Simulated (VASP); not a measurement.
```xyz
2
Lattice="0.0000 3.2681 3.2681 3.2681 0.0000 3.2681 3.2681 3.2681 0.0000" Properties=species:S:1:pos:R:3 pbc="T T T"
Sn     0.0000     0.0000     0.0000
Sn     1.6340     1.6340     1.6340
```

These are PBEsol GGA, VASP's PBE PAW potentials (set 64) (plane waves; VASP 6.6.1) values and carry that method's errors. Run with 520 eV cut-off, 10×10×10 Γ-centred mesh, first-order Methfessel-Paxton smearing of 0.10 eV, potentials Sn_d.

Unless said otherwise, spin-orbit coupling is left out, though it shifts the bands of the heavy elements here.

Task: What does the run give for the energy per atom (σ→0), band gap (on the k-mesh) with the smallest direct gap where there is one?

Result: 
```
Quantity                                                    Result
------------------------  ----------------------------------------
band gap (on the k-mesh)  none (metal, semimetal or under 0.01 eV)
energy per atom (σ→0)                               -4.231 eV/atom
```

The absolute energy has meaning only against runs of the same code, potentials and settings.

The compound is Sn in the diamond structure, grey tin, stable below 13 °C. It was relaxed first.
